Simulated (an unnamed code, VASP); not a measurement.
# One calculation of Y2NF2, two programs

```xyz
5
Lattice="3.3843 0.0000 0.0000 -1.6922 2.9309 0.0000 0.0000 0.0000 34.0000" Properties=species:S:1:pos:R:3 pbc="T T T"
Y     0.0000    1.9540   18.3780
Y     1.6922    0.9770   15.6220
N     0.0000    0.0000   17.0000
F     0.0000    0.0000   19.7174
F     0.0000    0.0000   14.2826
```

The cell was built by a generator and needn't be a form met in nature.

Alike in both runs: functional PBE; dispersion D3(BJ); k mesh 12 × 12 × 1; occupations gaussian, width 0.1 eV; no spin polarisation.

The unnamed code relaxed the structure, and its values are those at the end. VASP's run is a single point on that final structure, the one shown.

```csv
,VASP,unnamed code
version,VASP 6.6.1,unnamed code
potentials or method,"VASP PAW PBE potentials, release 64 (Y_sv, N, F)","scalar-relativistic, plane waves, PAW"
plane-wave cutoff (eV),520,420
valence electrons in the cell,41,41
```

|  | VASP | unnamed code | unnamed code less VASP |
| --- | --- | --- | --- |
| gap on the k mesh at the Fermi level (eV) | none | none | - |
| rms of the force components (eV/Å) | 0.003 | 0.001 | -0.0027 |
| work function, face that differs most (eV) | 4.30 | 4.28 | -0.022 |

A gap of «none» marks a metal or a gap that the smearing closes. The functional is the same, so the differences come from potentials, cutoffs and numerics.

Caveats: an odd number of electrons without spin polarisation forces a metal; a magnetic or distorted state may lie lower.
